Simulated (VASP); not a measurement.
Method: r2SCAN meta-GGA, VASP's PBE PAW potentials (set 64) (plane waves; VASP 6.6.1).

The input files of a VASP run:

POSCAR:
```
EuS
1
    0.0000000000     2.9258546701     2.9258546701
    2.9258546701     0.0000000000     2.9258546701
    2.9258546701     2.9258546701     0.0000000000
Eu S
1 1
Direct
  0.0000000000   0.0000000000   0.0000000000
  0.5000000000   0.5000000000   0.5000000000
```

**KPOINTS**
```
K-points
0
G
10 10 10
```

INCAR:
```
SYSTEM = EuS
PREC = Accurate
ENCUT = 400
EDIFF = 1E-7
NELM = 100
ALGO = Normal
LREAL = .FALSE.
LASPH = .TRUE.
ISMEAR = 0
SIGMA = 0.01
METAGGA = R2SCAN
LMIXTAU = .TRUE.
LMAXMIX = 6
LWAVE = .FALSE.
LCHARG = .FALSE.
LOPTICS = .TRUE.
LPEAD = .TRUE.
NBANDS = 33
NEDOS = 1001
CSHIFT = 0.1
```

POTCAR, in this order: Eu_2 S (PBE.64 set). Program: vasp_std.

**Question.** What will the output report for the number of irreducible k-points (NKPTS), largest plane-wave count, number of space-group operations, FFT grid (NGX, NGY, NGZ)?

**Answer.** 
- number of irreducible k-points (NKPTS): 47
- largest plane-wave count: 941
- number of space-group operations: 48
- FFT grid (NGX, NGY, NGZ): 28 × 28 × 28

The compound is EuS in the rock salt structure. It was relaxed first, which changed the volume by -6 %. The 4f electrons are frozen in the core of the lanthanide potential, so 4f levels, which can set the real gap, and their magnetism are missing.
